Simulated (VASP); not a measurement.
Method: PBE GGA with D3 dispersion (Becke-Johnson damping), VASP's PBE PAW potentials (set 64) (plane waves; VASP 6.6.1).

VASP input:

File KPOINTS:
```
kpoints
0
gamma
7 7 7
0 0 0
```

**POSCAR**
```
Mg2Sn
1
    0.0000000000     3.3514812771     3.3514812771
    3.3514812771    -0.0000000000     3.3514812771
    3.3514812771     3.3514812771     0.0000000000
Sn Mg
1 2
Direct
  1.0000000000   0.0000000000   0.0000000000
  0.2500000000   0.2500000000   0.2500000000
  0.7500000000   0.7500000000   0.7500000000
```

### INCAR
```
ALGO  =  Normal
EDIFF  =  1E-6
EDIFFG  =  -0.02
ENCUT  =  400
GGA  =  PE
IBRION  =  2
ISIF  =  3
ISMEAR  =  1
IVDW  =  12
LASPH  =  T
LCHARG  =  F
LMAXMIX  =  4
LREAL  =  F
LWAVE  =  F
NELM  =  100
NSW  =  60
PREC  =  Accurate
SIGMA  =  0.1
SYSTEM  =  Mg2Sn
```

POTCAR, in this order: Sn_d Mg (PBE.64 set). Program: vasp_std.

The resulting files:

OUTCAR:
```
 ion  position               nearest neighbor table
   1  0.000  0.000  0.000-   2 2.90   3 2.90   3 2.90   3 2.90   3 2.90   2 2.90   2 2.90   2 2.90
  LATTYP: Found a face centered cubic cell.
 ALAT       =     6.7029625542
 Subroutine PRICEL returns:
 Original cell was already a primitive cell.
 Subroutine GETGRP returns: Found 48 space group operations
The static configuration has the point symmetry O_h .
The dynamic configuration has the point symmetry O_h .
 Subroutine INISYM returns: Found 48 space group operations
 Subroutine IBZKPT returns following result:
 Found     20 irreducible k-points:

 Following reciprocal coordinates:
            Coordinates               Weight
  0.000000  0.000000  0.000000      1.000000
  0.142857  0.000000  0.000000      8.000000
  0.285714  0.000000  0.000000      8.000000
  0.428571  0.000000  0.000000      8.000000
  0.142857  0.142857  0.000000      6.000000
  0.285714  0.142857  0.000000     24.000000
  0.428571  0.142857  0.000000     24.000000
 -0.428571  0.142857  0.000000     24.000000
 -0.285714  0.142857  0.000000     24.000000
 -0.142857  0.142857  0.000000     12.000000
...
```

**OSZICAR**
```
       N       E                     dE             d eps       ncg     rms          rms(c)
DAV:   1     0.803017299662E+02    0.80302E+02   -0.75737E+03   520   0.122E+03
DAV:   2    -0.165823010814E+01   -0.81960E+02   -0.80426E+02   525   0.270E+02
DAV:   3    -0.755213112277E+01   -0.58939E+01   -0.57676E+01   695   0.777E+01
DAV:   4    -0.768644708860E+01   -0.13432E+00   -0.13430E+00   588   0.129E+01
DAV:   5    -0.769175082707E+01   -0.53037E-02   -0.53036E-02   731   0.239E+00    0.331E+00
DAV:   6    -0.746034077386E+01    0.23141E+00   -0.25552E-01   620   0.226E+00    0.188E+00
DAV:   7    -0.739692739564E+01    0.63413E-01   -0.21869E-01   640   0.319E+00    0.466E-01
DAV:   8    -0.739821934938E+01   -0.12920E-02   -0.15292E-02   615   0.165E+00    0.170E-01
DAV:   9    -0.739845741987E+01   -0.23807E-03   -0.13735E-03   670   0.476E-01    0.357E-02
DAV:  10    -0.739844530630E+01    0.12114E-04   -0.11666E-04   576   0.701E-02    0.138E-02
DAV:  11    -0.739845708546E+01   -0.11779E-04   -0.54285E-05   590   0.687E-02    0.980E-03
DAV:  12    -0.739845704003E+01    0.45431E-07   -0.15735E-06   558   0.178E-02
   1 F= -.83088703E+01 E0= -.83089637E+01  d E =-.830887E+01
```

File OUTCAR:
```
------------------------ aborting loop because EDIFF is reached ----------------------------------------
 Edisp (eV)   -0.91041
  FORCE on cell =-STRESS in cart. coord.  units (eV):
  Direction    XX          YY          ZZ          XY          YZ          ZX
  --------------------------------------------------------------------------------------
  Total       0.04505     0.04505     0.04505     0.00000    -0.00000     0.00000
  in kB       0.95868     0.95868     0.95868     0.00000    -0.00000     0.00000
  external pressure =        0.96 kB  Pullay stress =        0.00 kB
  volume of cell :       75.29
      direct lattice vectors                 reciprocal lattice vectors
     0.000000000  3.351481277  3.351481277    -0.149187765  0.149187765  0.149187765
     3.351481277  0.000000000  3.351481277     0.149187765 -0.149187765  0.149187765
     3.351481277  3.351481277  0.000000000     0.149187765  0.149187765 -0.149187765
  FREE ENERGIE OF THE ION-ELECTRON SYSTEM (eV)
  ---------------------------------------------------
  free  energy   TOTEN  =        -8.3088703461 eV

  energy  without entropy=       -8.3091503256  energy(sigma->0) =       -8.30896367

 reached required accuracy - stopping structural energy minimisation
```
(Selected blocks of OUTCAR.)

### OUTCAR
```
 val. band max:        4.2419505461   @ k =  -0.1429   0.1429   0.0000

 cond. band min:       4.4145709632   @ k =   0.4286   0.4286   0.0000


 Fermi energy:         4.4028956492

 k-point     1 :       0.0000    0.0000    0.0000
  band No.  band energies     occupation
      1     -16.5072      2.00000
      2     -16.5072      2.00000
      3     -16.5072      2.00000
      4     -16.4657      2.00000
      5     -16.4657      2.00000
      6      -4.7593      2.00000
      7       4.4711      0.09342
      8       4.4711      0.09342
      9       4.4711      0.09342
     10       6.0367     -0.00000
     11       6.6509      0.00000
     12       6.6509      0.00000
     13       6.6509      0.00000

 k-point     2 :       0.1429    0.0000    0.0000
  band No.  band energies     occupation
      1     -16.5070      2.00000
      2     -16.5065      2.00000
      3     -16.5065      2.00000
      4     -16.4656      2.00000
      5     -16.4656      2.00000
      6      -4.5900      2.00000
      7       2.9331      2.00000
      8       4.2296      2.03424
      9       4.2296      2.03424
     10       6.0161     -0.00000
     11       7.0118      0.00000
     12       7.0118      0.00000
     13       7.7205      0.00000

 k-point     3 :       0.2857    0.0000    0.0000
  band No.  band energies     occupation
      1     -16.5067      2.00000
      2     -16.5049      2.00000
      3     -16.5049      2.00000
      4     -16.4654      2.00000
      5     -16.4654      2.00000
      6      -4.1197      2.00000
      7       1.0618      2.00000
      8       3.8624      2.00000
      9       3.8624      2.00000
     10       5.5218     -0.00000
     11       7.0674      0.00000
     12       7.0674      0.00000
     13       8.9689      0.00000

 k-point     4 :       0.4286    0.0000    0.0000
  band No.  band energies     occupation
      1     -16.5065      2.00000
      2     -16.5037      2.00000
      3     -16.5037      2.00000
...
```

Unless said otherwise, spin-orbit coupling is left out, though it shifts the bands of the heavy elements here.

The structure comes from a measured Mg2Sn entry (Fm-3m) of the Crystallography Open Database, whose conditions weren't checked. It was relaxed first. The start is the result of an earlier pass.
